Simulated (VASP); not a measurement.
G0W0@PBE gap of AlAs (zinc blende) on a 4×4×4 Γ-centred mesh, against NBANDS, at ENCUTGW = 200 and NOMEGA = 64; VASP with its GW potentials, 350 eV. The gap is the smallest on this mesh. Fit it as a straight line in 1/NBANDS.

| NBANDS | gap (eV) |
|---|---|
| 96 | 1.956 |
| 144 | 1.999 |
| 224 | 2.027 |
| 320 | 2.041 |

Task: Fit the rows as the text says and predict the value at 448.

Result: The intercept, the line's estimate of the limit in NBANDS alone, is 2.079 eV. The line misses the rows by up to 0.002 and gives 2.053 at 448. The run gave 2.046, -0.007 from the line. At this fixed ENCUTGW the gap levels off faster than 1/NBANDS, so the intercept is likely too high as a limit.

Left out are failed runs, those that VASP or the mesh makes unfit, and the lowest settings.

The compound is AlAs in the zinc blende structure. The cell was not relaxed at this level.
